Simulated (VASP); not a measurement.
```yaml
crystal:
  lattice:
    - [1.83127, -3.17185, 0.00000]
    - [1.83127, 3.17185, 0.00000]
    - [0.00000, 0.00000, 5.45562]
  atoms:
    - { symbol: Mn, position: [0.00000, 0.00000, 0.50000], spin: 3.3 }
    - { symbol: Mn, position: [0.00000, 0.00000, 0.00000], spin: 3.3 }
    - { symbol: As, position: [0.33333, 0.66667, 0.25000], spin: -0.1 }
    - { symbol: As, position: [0.66667, 0.33333, 0.75000], spin: -0.1 }
```

Method: MS2 meta-GGA, VASP's PBE PAW potentials (set 64) (plane waves; VASP 6.6.1). Settings: 520 eV cut-off, 11×11×6 Γ-centred mesh, tetrahedra with Blöchl corrections, potentials Mn_pv As.

### Question
Predict the cell moment, energy per atom (σ→0), band gap (over mesh and band path) with the smallest direct gap where there is one.

### Answer

* **band gap (over mesh and band path)**: none (metal, semimetal or under 0.01 eV)
* **cell moment**: 6.34 μB
* **energy per atom (σ→0)**: -9.562 eV/atom

### Question
Give the moment on each site (PAW-sphere projection).

### Answer

```tsv
site	moment (μB)
Mn1	3.27
Mn2	3.27
As3	-0.14
As4	-0.14
```

The compound is MnAs in the NiAs type structure. It was relaxed first, which changed the volume by -7 %.
